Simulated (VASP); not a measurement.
A cell of CaF2 (fluorite) near equilibrium:

```
CaF2
1.0
    0.00000     2.75807     2.75807
    2.75807     0.00000     2.75807
    2.75807     2.75807     0.00000
Ca F
1 2
Cartesian
  0.00000   0.00000   0.00000
  1.37904   1.37904   1.37904
  4.13711   4.13711   4.13711
```

These are PBE GGA, VASP's PBE PAW potentials (set 64) (plane waves; VASP 6.6.1) values and carry that method's errors.

```tsv
run	ΔE (meV/atom)	σxx	σyy	σzz	largest shear component, with its sign (GPa)	largest force (eV/Å)	gap (eV)
as it is	0.0	-0.12	-0.12	-0.12	0.00	0.000	7.11
after one change	16.2	0.28	0.28	0.76	1.26	0.652	7.04
```
Stress is in GPa, positive when the cell is compressed; gaps are those on the k-mesh, and 0.00 means metallic.

### Question
Name the change that produced these shifts.
(A) shear strain γ_yz = +3.0 %
(B) uniaxial strain of +1.0 % along z
(C) shear strain γ_xz = +4.0 %
(D) atom 2 (F) moved by -0.150 Å along z

### Answer
D, atom 2 (F) moved by -0.150 Å along z

The compound is CaF2 in the fluorite structure.
